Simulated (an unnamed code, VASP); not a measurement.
# Cross-check of HfTe2 between VASP and the unnamed code, part 2 of 2

Wanted: the spread between two codes on one cell, functional and k mesh. The cell is taken from a series of runs on this material, whose earlier steps may have relaxed, scaled, displaced or heated it; both programs get it as it stands.

VASP 6.6.1 and the unnamed code.

So far: Starting point; VASP: zone-centre phonons, LDA.

### 3. The unnamed code: zone-centre phonons, LDA

Level of this step: the unnamed code beside VASP: Kohn-Sham DFT, plane waves, LDA (unnamed code).

The unnamed code runs on its PAW soft_1 files.

The same cell, functional (in two slightly different forms), mesh and smearing now go to the unnamed code, which takes its cutoff from its data sets.

Input file input.yaml:

```yaml
crystal:
  lattice:
    - [3.7258824733, 0.0, 0.0]
    - [-1.8629412366, 3.2925600749, 0.0]
    - [0.0, 0.0, 31.0]
  atoms:
    - { symbol: Hf, position: [0.3377241649, 0.6754483299, 0.3225806452] }
    - { symbol: Te, position: [0.6644712509, 0.3289425017, 0.3821068843] }
    - { symbol: Te, position: [0.6644712509, 0.3289425017, 0.2630544061] }
  periodic: [true, true, false]
kpoints:
  mp_grid: { grid: [12, 12, 1] }
hamiltonian:
  xc: lda
  pseudopotentials: { kind: paw, paw: { folder: soft_1 }, xc_functional: pbe }
scf:
  occupations: { method: gaussian, width: 0.02 }
output:
  eigenvalues: true
phonons:
  method: dfpt
```

Launch:

```bash
> dft run input.yaml --threads 4 --pin off --max-ram 16384MiB --backend cpu --events-out ev --progress --plain --runs-dir out
```

Numbers of over 12 decimals in the logs are rounded to 6 here.

Log:

```text
Warning: crystal.symmetry: narrowed to the stabiliser of the run's FFT grids — unitary ops 4 → 2. A phonons.method: dfpt run fills in the rows of the dynamical matrix that it does not solve by its symmetry operations, which is exact only for operations that map its FFT grids onto themselves: filled in by any other, the frequencies could depend on the order in which like atoms are typed, or, by more than the grids' own error, on where the crystal sits among the grids' points. Excluded: 2 operations. The run can therefore solve more perturbations, solve them on more k-points, or both, and cost more. [rest of the remark cut]
Engine: dft, aarch64-unknown-linux-gnu
Pseudopotentials: kind: paw
Pseudopotential: Hf, paw, valence charge 26, recommended cutoff 420 eV (normal), soft_1/Hf.paw
Pseudopotential: Te, paw, valence charge 16, recommended cutoff 420 eV (normal), soft_1/Te.paw
Functional definition: SPW92
  exchange = slater_x
  correlation = pw_c
Crystal: 3 atoms, lattice volume = 380.298 Å³
Basis set: ecut = 420 eV, 7467 PW (Γ), exchange–correlation on 54×54×432 points (8 copies of the dense FFT grid, shifted against one another)
Bands: 35, of which v1, the nominal top of the filled ones, is band 29 counted from 1 (28 counted from 0)
Symmetry: 4 space group operations
k-points: 43 of 144 (irreducible under 2 space group operations, time reversal used)
Non-local potential: Hf, projectors of the file, l = 0: 3, l = 1: 2, l = 2: 2, l = 3: 3
Non-local potential: Te, projectors of the file, l = 0: 2, l = 1: 2, l = 2: 2, l = 3: 1
PAW form: soft (Blöchl's): semilocal exchange-correlation on the pseudo side does not see the compensation charge
PAW frozen core: Hf, regenerated for the run's functional, and the local potential with it (the file was generated under x = pbe(κ = 0.804, μ = 0.219515), c = pbe(β = 0.066725))
PAW frozen core: Te, regenerated for the run's functional, and the local potential with it (the file was generated under x = pbe(κ = 0.804, μ = 0.219515), c = pbe(β = 0.066725))
PAW one-centre angular grid: Hf, 590 points (default); XC on 64 Gauss nodes
PAW one-centre angular grid: Te, 590 points (default); XC on 64 Gauss nodes
Initial density: superposition of atomic densities (neutral atoms: chi_scale 0, normalization atom)
Initial wavefunctions: pseudopotential atomic-orbital guess
Functional: x = slater, c = lda
iter 1 solved again at ethr=1.88e-3 eV; its pass at ethr=3.10e-3 eV (dr2=1.09e0 eV) is discarded
SCF iter   1: F=—  HF=-29134.195101 eV  |F-HF|=—  |Δ(HF+E_count)|=         —  Δρ=1.38e-2  dr2=1.10e0  ethr=1.88e-3  ⟨swp⟩=1.6  Hψ=12041  notcnv=0
preconditioner: auto → LDOS  [insulator: Δε(μ)=0.151 eV  Ē_g=11.183 eV  σ=0.020 eV  W_gap=0.59  n_scr=48 (ndim 8)  ℏωp=10.4 eV  f_vac=0.748  D(μ)=1.08/eV (n_scr^D=6)  ε∞_Penn≈1.9  β→1.0]
SCF iter   2: F=—  HF=-29134.124465 eV  |F-HF|=—  |Δ(HF+E_count)|=   7.06e-2  Δρ=9.09e-3  dr2=1.24e0  ethr=1.88e-3  ⟨swp⟩=4.8  Hψ=4487  notcnv=0  defer=31
SCF iter   3: F=—  HF=-29133.878841 eV  |F-HF|=—  |Δ(HF+E_count)|=   2.46e-1  Δρ=3.30e-3  dr2=2.04e-1  ethr=1.88e-3  ⟨swp⟩=4.1  Hψ=3601  notcnv=0  defer=72
SCF iter   4: F=—  HF=-29133.842309 eV  |F-HF|=—  |Δ(HF+E_count)|=   3.65e-2  Δρ=1.28e-3  dr2=1.40e-2  ethr=3.52e-4  ⟨swp⟩=3.2  Hψ=2666  notcnv=0  defer=67
SCF iter   5: F=—  HF=-29133.841898 eV  |F-HF|=—  |Δ(HF+E_count)|=   4.10e-4  Δρ=3.94e-4  dr2=4.84e-4  ethr=2.41e-5  ⟨swp⟩=3.0  Hψ=3216  notcnv=0  defer=67
SCF iter   6: F=—  HF=-29133.841784 eV  |F-HF|=—  |Δ(HF+E_count)|=   1.14e-4  Δρ=1.54e-4  dr2=7.83e-5  ethr=8.34e-7  ⟨swp⟩=3.2  Hψ=3221  notcnv=0  defer=67
SCF iter   7: F=—  HF=-29133.841780 eV  |F-HF|=—  |Δ(HF+E_count)|=   4.24e-6  Δρ=6.83e-5  dr2=1.87e-5  ethr=1.35e-7  ⟨swp⟩=3.0  Hψ=3213  notcnv=0  defer=67
SCF iter   8: F=—  HF=-29133.841774 eV  |F-HF|=—  |Δ(HF+E_count)|=   6.31e-6  Δρ=1.43e-5  dr2=7.38e-7  ethr=3.22e-8  ⟨swp⟩=3.1  Hψ=3344  notcnv=0  defer=67
SCF iter   9: F=—  HF=-29133.841851 eV  |F-HF|=—  |Δ(HF+E_count)|=   7.74e-5  Δρ=2.40e-6  dr2=2.78e-8  ethr=1.27e-9  ⟨swp⟩=3.0  Hψ=3352  notcnv=0  defer=67
SCF iter  10: F=—  HF=-29133.841851 eV  |F-HF|=—  |Δ(HF+E_count)|=   2.11e-8  Δρ=9.64e-7  dr2=2.92e-9  ethr=4.79e-11  ⟨swp⟩=3.4  Hψ=3541  notcnv=0  defer=67
SCF iter  11: F=—  HF=-29133.841851 eV  |F-HF|=—  |Δ(HF+E_count)|=   8.09e-9  Δρ=2.69e-7  dr2=1.90e-10  ethr=5.04e-12  ⟨swp⟩=2.8  Hψ=3153  notcnv=0  defer=67
SCF iter  12: F=—  HF=-29133.841851 eV  |F-HF|=—  |Δ(HF+E_count)|=   4.68e-9  Δρ=6.08e-8  dr2=1.01e-11  ethr=1.00e-12  ⟨swp⟩=2.6  Hψ=2446  notcnv=0  defer=67
SCF iter  13: F=-29133.841851 eV  HF=-29133.841851 eV  |F-HF|=1.06e-10  |Δ(HF+E_count)|=  6.91e-11  Δρ=1.95e-8  dr2=1.17e-12  ethr=1.00e-12  ⟨swp⟩=21.4  Hψ=11149  notcnv=0
SCF 1 converged in 13 iterations: F = -29133.841851 eV  dr2 = 1.17e-12
  greatest PAW one-centre occupation: 0.999 electrons in one spin orbital (limit 2), on the Te atom at site 1 (counted from 0), in its partial waves of l = 2
DFPT response loops at Γ: preconditioner auto → none (partly filled bands, converged f_vac=0.754); β = 0.50; Broyden in place of MSR1
SCF converged after 13 iterations
Free energy (F): -29133.841851 eV
Harris-Foulkes:  -29133.841851 eV  (|F-HF|=1.06e-10)
Internal energy: -29133.841665 eV  (E = F + TS)
E sigma→0 (E₀):  -29133.841758 eV
Entropy (-TS):   -0.000186 eV (-0.062 meV/atom)
Fermi energy:    -5.421274 eV
--- Per-component energies (eV) ---
  E_band       = -1579.592595
  E_kinetic    = 757.164958
  E_local      = -161039.127715  (includes V_loc(G=0)·N_el)
  E_nonlocal   = 218.051400
  E_hartree    = 79905.695751
  E_xc         = -508.036276
  E_vxc        = -459.808765  (∫ρ·V_xc dr)
  E_paw        = -16494.411866  (= ΣΔE_a)
  E_vpaw       = -867.264206  (= ΣTr[D̂ρ^β])
  E_aug_tail   = 0.000267  (compensation charges beyond the density's cutoff)
  E_ewald      = 68023.007443
  E_core_change = 3.814372  (= ΣΔE_core)
  E_smearing   = -0.000186  (= −TS)
  E_closure    = 0.000000  (closes the sum)
  Σ components = -29133.841851   (vs F -29133.841851, Δ=0.00e0)
--- Band table (eV; the first three rows and the last of 43) ---
  k-point 0: bands = [... 25 lower, -6.4419, -6.3161, -5.5593, -5.2405, -4.3437, -2.0305, -2.0025, -1.8706 (-1.8706°), ... 2 higher]
  k-point 1: bands = [... 25 lower, -6.7192, -6.2607, -5.6945, -5.4054, -4.3938, -2.3195, -2.0331, -1.8454 (-1.8454°), ... 2 higher]
  k-point 2: bands = [... 25 lower, -7.0619, -6.1127, -6.0162, -5.7810, -4.6193, -2.6426, -2.1221, -2.0061, ... 2 higher]
  k-point 42: bands = [... 25 lower, -8.2302, -7.6005, -7.5736, -6.2430, -4.7198, -2.5200, -1.8145, -1.7702, ... 2 higher]
  ° read free of the cell's end (the report's vacuum.weakly_bound_levels)
--- Phonons (Γ-DFPT): 9 representative perturbations + reference, on 43 of 144 k-points (Σ response iterations 38) ---
  ASR residual: 3.119e-4 → 0.000e0 eV/Å²; symmetrization residual: 3.942e-5 eV/Å²
  The last average, over the group as it would stand without the narrowing to the FFT grids, took up to 6.452e-5 eV/Å² of the zone centre's force constants
  ASR residual per site (eV/Å²): 3.12e-4 5.61e-5 1.73e-4
  Γ frequencies (cm⁻¹): 0.00 0.00 0.00 58.37 70.31 104.06 129.86 160.15 179.82
  non-analytic LO–TO correction: not included (Born effective charges unavailable; polar crystals: no LO–TO splitting at Γ)
```

Elapsed: 2.4 min, on 4 threads of Arm Neoverse V2, shared host; peak memory 1.9 GiB.

Reading the cycles: dr2 is the Hartree energy of the density residual (eV), the measure of convergence; HF is the Harris–Foulkes estimate of the energy, which meets the free energy F at convergence.

### 4. Differences

Known differences besides the potentials themselves: the unnamed code cuts the interaction across the vacuum, VASP repeats the sheet without a dipole correction; the data sets hold 58 valence electrons in the unnamed code (on its PAW soft_1 files) and 22 in VASP; the cutoff is 420 eV in the unnamed code and 500 eV in VASP; VASP's log shows a relativistic correction to its local exchange, the unnamed code's none. Total energies have different zeros and are not compared.

The two programs side by side:

| quantity | unnamed code | VASP | difference |
| --- | --- | --- | --- |
| optical mode 1 (cm⁻¹) | 58.4 | 58.0 | +0.68 % |
| optical mode 2 (cm⁻¹) | 70.3 | 70.2 | +0.17 % |
| optical mode 3 (cm⁻¹) | 104.1 | 104.1 | -0.07 % |
| optical mode 4 (cm⁻¹) | 129.9 | 124.5 | +4.27 % |
| optical mode 5 (cm⁻¹) | 160.2 | 160.8 | -0.42 % |
| optical mode 6 (cm⁻¹) | 179.8 | 179.3 | +0.27 % |

Modes are paired by rising frequency, not by their patterns, so a pair may set unlike modes beside each other; they are those without the splitting of longitudinal modes. Where the cell holds vacuum, a pressure given here is an average over it and none of the material.

### 5. What came out

* r.m.s. difference of the optical zone-centre modes, each program's sorted by frequency (zone-centre phonons, LDA): 2.2 cm⁻¹
* difference in optical mode 4 (zone-centre phonons, LDA): +4.3 %

**Reading.** The r.m.s. difference of the optical zone-centre modes, each program's sorted by frequency is 2.2 cm⁻¹ (zone-centre phonons, LDA). The data sets hold unlike numbers of valence electrons (58 in the unnamed code and 22 in VASP), so part of the differences may come from the potentials. Among the rows given in per cent, the largest difference of the zone-centre phonons, LDA pair is in optical mode 4, +4.3 %. How closely two codes agree says nothing of how well the functional describes the real material.

[Lines on the potential files, build, host, timing and source positions are cut from VASP's logs without a mark.]

[Logs are printed without paths, hosts, clocks, repeated set-up lines and the standing remarks that a program may print on its own settings, such as how far it seeks lower states.]

[Hosts, paths, dates, database ids (printed as entryN), source tags and the programs' standing remarks are cut or masked in the printed files.]

[VASP runs that did not converge can be left out without a line of their own.]
